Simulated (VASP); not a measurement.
# TaBe2 (C15 type) (Fd-3m) in VASP: single point with PBEsol

Aim: the single point of TaBe2 (C15 type) with PBEsol.

All numbers are computed with VASP 6.6.1; they aren't measurements. Logs are shortened: lines on timing, memory, paths and dates and some standing lists are left out, and cuts for length are marked.

## (1) The cell of the first run

Symmetry: Fd-3m, No. 227, cubic system. Conventional cell: a = 6.471 Å, b = 6.471 Å, c = 6.471 Å, α = 90.00°, β = 90.00°, γ = 90.00°. Ta (site symmetry -43m) has 12 Be at 2.68 Å and 4 Ta at 2.80 Å within 3.5 Å. Within 3.0 Å of Be (site symmetry -3m) lie 6 Be at 2.29 Å and 6 Ta at 2.68 Å.

## (2) Single point, PBEsol

INCAR reads:

```
PREC = Accurate
ENCUT = 520
EDIFF = 1E-7
ISMEAR = -1
SIGMA = 0.05
LREAL = F
LASPH = T
NELM = 100
ALGO = Normal
ISIF = 2
LWAVE = F
LCHARG = T
GGA = PS
LELF = T
LVHAR = T
NBANDS = 24
```

KPOINTS reads:

```
regular mesh
0
Gamma
  9 9 9
```

POSCAR reads:

```
TaBe2
1.0
    0.0000000000      3.2355018761      3.2355018761
    3.2355018761      0.0000000000      3.2355018761
    3.2355018761      3.2355018761      0.0000000000
Ta Be
2 4
Direct
    0.1250000000      0.1250000000      0.1250000000
   -0.1250000000     -0.1250000000     -0.1250000000
    0.5000000000      0.5000000000      0.5000000000
    0.5000000000      0.5000000000      0.0000000000
    0.5000000000      0.0000000000      0.5000000000
    0.0000000000      0.5000000000      0.5000000000
```

Potentials or basis: VASP PAW PBE potentials, release 64 (Ta_pv, Be).

The run is started by

```console
$ cat potpaw_PBE.64/Ta_pv/POTCAR potpaw_PBE.64/Be/POTCAR > POTCAR
$ mpirun -np 1 vasp_std > vasp.out
```

OUTCAR:

```text
PREC = Accurate
   ENCUT = 520
   EDIFF = 1E-7
   ISMEAR = -1
   LREAL = F
   LASPH = T
   NELM = 100
   ISIF = 2
   GGA = PS

 ion  position               nearest neighbor table
   1  0.125  0.125  0.125-   3 2.68   5 2.68   6 2.68   4 2.68   6 2.68   4 2.68   5 2.68   4 2.68
                             5 2.68   3 2.68   6 2.68   3 2.68   2 2.80   2 2.80   2 2.80   2 2.80
   2  0.875  0.875  0.875-   4 2.68   5 2.68   4 2.68   6 2.68   3 2.68   5 2.68   6 2.68   3 2.68
                             3 2.68   4 2.68   5 2.68   6 2.68   1 2.80   1 2.80   1 2.80   1 2.80
   3  0.500  0.500  0.500-   4 2.29   5 2.29   6 2.29   4 2.29   5 2.29   6 2.29   2 2.68   1 2.68
                             2 2.68   1 2.68   2 2.68   1 2.68
   4  0.500  0.500  0.000-   3 2.29   3 2.29   5 2.29   6 2.29   5 2.29   6 2.29   2 2.68   1 2.68
                             2 2.68   1 2.68   1 2.68   2 2.68
   5  0.500  0.000  0.500-   3 2.29   4 2.29   3 2.29   4 2.29   6 2.29   6 2.29   2 2.68   1 2.68
                             2 2.68   1 2.68   1 2.68   2 2.68
   6  0.000  0.500  0.500-   3 2.29   4 2.29   5 2.29   3 2.29   4 2.29   5 2.29   1 2.68   2 2.68
                             1 2.68   2 2.68   1 2.68   2 2.68

  LATTYP: Found a face centered cubic cell.
 ALAT       =     6.4710037522

  Lattice vectors:

 A1 = (   0.0000000000,   3.2355018761,   3.2355018761)
 A2 = (   3.2355018761,   0.0000000000,   3.2355018761)
 A3 = (   3.2355018761,   3.2355018761,   0.0000000000)

Analysis of symmetry for initial positions (statically):
=====================================================================
 Subroutine PRICEL returns:
 Original cell was already a primitive cell.

 Routine SETGRP: Setting up the symmetry group for a
 face centered cubic supercell.

 Subroutine GETGRP returns: Found 48 space group operations
 (whereof 12 operations were pure point group operations)
 out of a pool of 48 trial point group operations.

The static configuration has the point symmetry D_3d.
 The point group associated with its full space group is O_h .

Analysis of symmetry for dynamics (positions and initial velocities):
=====================================================================
 Subroutine PRICEL returns:
 Original cell was already a primitive cell.

 Routine SETGRP: Setting up the symmetry group for a
 face centered cubic supercell.

 Subroutine GETGRP returns: Found 48 space group operations
[... 113 lines left out ...]
   LREAL  =      F    real-space projection
   EDIFFG = 0.1E-05   stopping-criterion for IOM
   NSW    =      0    number of steps for IOM
   IBRION =     -1    ionic relax: 0-MD 1-quasi-New 2-CG
   NFREE  =      0    steps in history (QN), initial steepest desc. (CG)
   ISIF   =      2    stress and relaxation
   ISYM   =      2    0-nonsym 1-usesym 2-fastsym
   POTIM  = 0.5000    time-step for ionic-motion
   TEBEG  =    0.0;   TEEND  =   0.0 temperature during run
   PSTRESS=    0.0 pullay stress
   NELECT =      30.0000    total number of electrons
   NUPDOWN=      -1.0000    fix difference up-down
   EMIN   =  10.00;   EMAX   =-10.00  energy-range for DOS
   EFERMI =   0.00;   METHOD = LEGACY
   ISMEAR =    -1;   SIGMA  =   0.05  broadening in eV -4-tet -1-fermi 0-gaus
   EFERMI_NEDOS =   21; number of points for ismear=-14 and -15
   IALGO  =     38    algorithm
   IMIX   =      4    mixing-type and parameters
     AMIX     =   0.40;   BMIX     =  1.00
     AMIX_MAG =   1.60;   BMIX_MAG =  1.00
  volume/ion in A,a.u.               =      11.29        76.19
  Fermi-wavevector in a.u.,A,eV,Ry     =   1.247853  2.358101 21.186153  1.557138
  Thomas-Fermi vector in A             =   2.381967
   LORBIT       =      0    0 simple, 1 ext, 2 COOP (PROOUT), +10 PAW based schemes
   GGA     = PS    functional components
   LHFCALC =     F    Hartree Fock is set to
   AEXX    =    0.0000 exact exchange contribution
   IVDW    =     0    specifies the selected vdW correction
   LEPSILON=     F    determine dielectric tensor
   LRPA    =     F    only Hartree local field effects (RPA)
 non-spin polarized calculation
  energy-cutoff  :      520.00
  volume of cell :       67.74
 maximum number of plane-waves:      1853
 NGX is ok and might be reduce to    36
   NGX = 17   NGY = 17   NGZ = 17

 number of electron      29.9999998 magnetization

 Free energy of the ion-electron system (eV)
  ---------------------------------------------------
  ext. energy  EPLUGINS =         0.00000000
  ---------------------------------------------------
  free energy    TOTEN  =       -42.23379884 eV

  energy without entropy =      -42.20158406  energy(sigma->0) =      -42.21769145

 E-fermi :   5.4382     XC(G=0): -11.7300

 val. band max:        5.4214693414   @ k =   0.2222   0.1111   0.0000
 cond. band min:       5.4484310174   @ k =  -0.3333   0.1111   0.0000
 fundamental gap:      0.0269616760
 Fermi energy:         5.4381926654

 k-point     1 :       0.0000    0.0000    0.0000
  band No.  band energies     occupation
      1     -28.1685      2.00000
      2     -28.1685      2.00000
      3     -28.1685      2.00000
      4     -27.6784      2.00000
      5     -27.6784      2.00000
      6     -27.6784      2.00000
[... 637 lines left out ...]
     23      13.3567      0.00000
     24      13.3567      0.00000

 [... further k-points ...]

------------------------ aborting loop because EDIFF is reached ----------------------------------------

  FORCE on cell =-STRESS in cart. coord.  units (eV):
  Direction    XX          YY          ZZ          XY          YZ          ZX
  --------------------------------------------------------------------------------------
  -------------------------------------------------------------------------------------
  Total        0.1389613      0.1389613      0.1389613     -0.0000000      0.0000000      0.0000000
  in kB        3.2866201      3.2866201      3.2866201     -0.0000000      0.0000000      0.0000000
  external PRESSURE =       3.2866201 kB  Pullay stress =       0.0000000 kB

 VOLUME and BASIS-vectors are now :
 -----------------------------------------------------------------------------
  energy-cutoff  :      520.00
  volume of cell :       67.74
      direct lattice vectors                 reciprocal lattice vectors
     0.000000000  3.235501876  3.235501876    -0.154535531  0.154535531  0.154535531
     3.235501876  0.000000000  3.235501876     0.154535531 -0.154535531  0.154535531
     3.235501876  3.235501876  0.000000000     0.154535531  0.154535531 -0.154535531

 POSITION                                       TOTAL-FORCE (eV/Angst)
 -----------------------------------------------------------------------------------
      0.80888      0.80888      0.80888         0.000000     -0.000000     -0.000000
      5.66213      5.66213      5.66213        -0.000000      0.000000      0.000000
      3.23550      3.23550      3.23550         0.000000     -0.000000     -0.000000
      1.61775      1.61775      3.23550         0.000000     -0.000000     -0.000000
      1.61775      3.23550      1.61775         0.000000     -0.000000      0.000000
      3.23550      1.61775      1.61775         0.000000     -0.000000      0.000000
 -----------------------------------------------------------------------------------
    total drift:                               -0.000000      0.000000      0.000000

  FREE ENERGIE OF THE ION-ELECTRON SYSTEM (eV)
  ---------------------------------------------------
  free  energy   TOTEN  =       -42.2337988368 eV

  energy  without entropy=      -42.2015840625  energy(sigma->0) =      -42.21769145
```

stdout:

```text
POSCAR found type information on POSCAR TaBe
 POSCAR found :  2 types and       6 ions
 scaLAPACK will be used
 -----------------------------------------------------------------------------
|                                                                             |
|                                                                             |
|     You enforced a specific xc type in the INCAR file but a different       |
|     I HOPE YOU KNOW WHAT YOU ARE DOING!                                     |
|                                                                             |
 -----------------------------------------------------------------------------

 LDA part: xc-table for (Slater+PW92), standard interpolation
 POSCAR, INCAR and KPOINTS ok, starting setup
 FFT: planning ... GRIDC
 FFT: planning ... GRID_SOFT
 FFT: planning ... GRID
 WAVECAR not read
 entering main loop
```

Run time: 46 s. Hardware: 1 thread of Intel Xeon Platinum 8375C at 2.90GHz (Ice Lake), shared host; peak memory 0.22 GiB.

What came out:

- Free energy: -42.2338 eV
- Pressure: 0.3 GPa
- Band gap on the k mesh: zero (band 15 reaches 5.59 eV, above the bottom of band 16 at 4.17 eV)

Levels at points of the mesh, in eV from the Fermi level:
```
           k point  band 12  band 13  band 14  band 15  band 16  band 17  band 18  band 19
(0.00, 0.00, 0.00)    -2.14    -2.14    -1.27    -1.27    -1.27     4.14     4.75     4.75
```

Caveat: the PAW data sets were made with another functional, which shifts forces and pressure a little; spin-orbit coupling is left out, which moves the levels of the heavy elements.
